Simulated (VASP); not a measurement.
Method: PBEsol GGA, VASP's PBE PAW potentials (set 64) (plane waves; VASP).

VASP input:

**KPOINTS**
```
Automatic
0
Gamma
  6 6 4
```

File POSCAR:
```
ZnS
1
    3.7881711547     0.0000000000     0.0000000000
    0.0000000000     3.7881711547     0.0000000000
    0.0000000000     0.0000000000     5.3487742490
Zn S
2 2
Direct
  1.0000000000   0.0000000000   0.0000000000
  0.5000000000   0.5000000000   0.5000000000
  0.5000000000   1.0000000000   0.2500000000
  0.0000000000   0.5000000000   0.7500000000
```

### INCAR
```
SYSTEM  =  ZnS
PREC  =  Accurate; ENCUT  =  500; LREAL  =  .FALSE.
LASPH  =  .TRUE.
EDIFF  =  1E-6; NELM  =  100; ALGO  =  Normal
LMAXMIX  =  4
ISMEAR  =  0; SIGMA  =  0.05
GGA  =  PS
IBRION  =  2; NSW  =  30; ISIF  =  3
EDIFFG  =  -0.01
LWAVE  =  .FALSE.; LCHARG  =  .FALSE.
LATTICE_CONSTRAINTS  =  .FALSE. .FALSE. .TRUE.
```

POTCAR, in this order: Zn S (PBE.64 set). Program: vasp_std.

The resulting files:

File OSZICAR:
```
       N       E                     dE             d eps       ncg     rms          rms(c)
DAV:   1     0.231747536309E+03    0.23175E+03   -0.17345E+04  1320   0.194E+03
DAV:   2     0.595585425333E+01   -0.22579E+03   -0.22034E+03  1398   0.376E+02
DAV:   3    -0.155047226970E+02   -0.21461E+02   -0.21375E+02  1572   0.118E+02
DAV:   4    -0.159829912938E+02   -0.47827E+00   -0.47779E+00  1524   0.181E+01
DAV:   5    -0.159920219295E+02   -0.90306E-02   -0.90301E-02  1600   0.246E+00    0.103E+01
DAV:   6    -0.151647555767E+02    0.82727E+00   -0.22155E+00  1822   0.474E+01    0.783E+00
DAV:   7    -0.151935413805E+02   -0.28786E-01   -0.18424E+00  1338   0.822E+00    0.342E+00
DAV:   8    -0.151751874295E+02    0.18354E-01   -0.79700E-02  1804   0.387E+00    0.114E+00
DAV:   9    -0.151745695636E+02    0.61787E-03   -0.20059E-02  1798   0.231E+00    0.253E-01
DAV:  10    -0.151746812436E+02   -0.11168E-03   -0.10084E-03  1534   0.368E-01    0.169E-01
DAV:  11    -0.151747909516E+02   -0.10971E-03   -0.19537E-04  1434   0.173E-01    0.820E-02
DAV:  12    -0.151747876698E+02    0.32817E-05   -0.40331E-05  1590   0.120E-01    0.119E-02
DAV:  13    -0.151747889248E+02   -0.12549E-05   -0.28248E-06  1222   0.210E-02    0.345E-03
DAV:  14    -0.151747889802E+02   -0.55450E-07   -0.60826E-07   846   0.149E-02
   1 F= -.15174789E+02 E0= -.15174789E+02  d E =-.151748E+02
       N       E                     dE             d eps       ncg     rms          rms(c)
DAV:   1    -0.151764212980E+02   -0.16324E-02   -0.28140E-02  1518   0.268E+00    0.299E-01
DAV:   2    -0.151752343157E+02    0.11870E-02   -0.60490E-03  1512   0.177E+00    0.129E-01
DAV:   3    -0.151750364546E+02    0.19786E-03   -0.30045E-04  1514   0.176E-01    0.631E-02
DAV:   4    -0.151749723413E+02    0.64113E-04   -0.44452E-05  1638   0.796E-02    0.231E-02
DAV:   5    -0.151749684899E+02    0.38514E-05   -0.16632E-05  1796   0.630E-02    0.343E-03
DAV:   6    -0.151749689977E+02   -0.50782E-06   -0.66941E-06  1248   0.344E-02
   2 F= -.15174969E+02 E0= -.15174969E+02  d E =-.180017E-03
       N       E                     dE             d eps       ncg     rms          rms(c)
DAV:   1    -0.151762235037E+02   -0.12550E-02   -0.24015E-02  1534   0.247E+00    0.276E-01
DAV:   2    -0.151752128421E+02    0.10107E-02   -0.51462E-03  1506   0.163E+00    0.119E-01
DAV:   3    -0.151750426449E+02    0.17020E-03   -0.25632E-04  1520   0.163E-01    0.585E-02
DAV:   4    -0.151749874489E+02    0.55196E-04   -0.37838E-05  1632   0.742E-02    0.214E-02
DAV:   5    -0.151749841618E+02    0.32871E-05   -0.14336E-05  1780   0.580E-02    0.320E-03
DAV:   6    -0.151749845998E+02   -0.43804E-06   -0.56813E-06  1158   0.316E-02
   3 F= -.15174985E+02 E0= -.15174985E+02  d E =-.195620E-03
```

**OUTCAR**
```
------------------------ aborting loop because EDIFF is reached ----------------------------------------
  FORCE on cell =-STRESS in cart. coord.  units (eV):
  Direction    XX          YY          ZZ          XY          YZ          ZX
  --------------------------------------------------------------------------------------
  Total        0.0408351      0.0408351     -0.0155473      0.0000000      0.0000000     -0.0000000
  in kB        0.8494111      0.8494111     -0.3234007      0.0000000      0.0000000     -0.0000000
  external PRESSURE =       0.4584738 kB  Pullay stress =       0.0000000 kB
  volume of cell :       77.02
      direct lattice vectors                 reciprocal lattice vectors
     3.788171155  0.000000000  0.000000000     0.263979625  0.000000000  0.000000000
     0.000000000  3.788171155  0.000000000     0.000000000  0.263979625  0.000000000
     0.000000000  0.000000000  5.367432451     0.000000000  0.000000000  0.186308819
  FREE ENERGIE OF THE ION-ELECTRON SYSTEM (eV)
  ---------------------------------------------------
  free  energy   TOTEN  =       -15.1749845998 eV

  energy  without entropy=      -15.1749845998  energy(sigma->0) =      -15.17498460

 reached required accuracy - stopping structural energy minimisation
```
(Selected blocks of OUTCAR.)

CONTCAR:
```
ZnS
   1.00000000000000
     3.7881711547000001    0.0000000000000000    0.0000000000000000
     0.0000000000000000    3.7881711547000001    0.0000000000000000
     0.0000000000000000    0.0000000000000000    5.3674324507560485
  Zn              S
     2     2
Direct
     0.0000000000000000    0.0000000000000000    0.0000000000000000
     0.5000000000000000    0.5000000000000000    0.5000000000000000
     0.5000000000000000    0.0000000000000000    0.2500000000000000
     0.0000000000000000    0.5000000000000000    0.7500000000000000
```

The compound is ZnS in the zinc blende structure. This is a bulk cell without surfaces, standing for a film held at an in-plane strain of +0 % and +0 %; only c was relaxed. Unstrained zinc blende is cubic, with c = √2 a in this cell. The small departure from that ratio, and the change in c during the run, are numerical (k-mesh, basis set and stopping threshold), not a real tetragonal distortion. Symmetry was kept, so distortions that lower it aren't found.
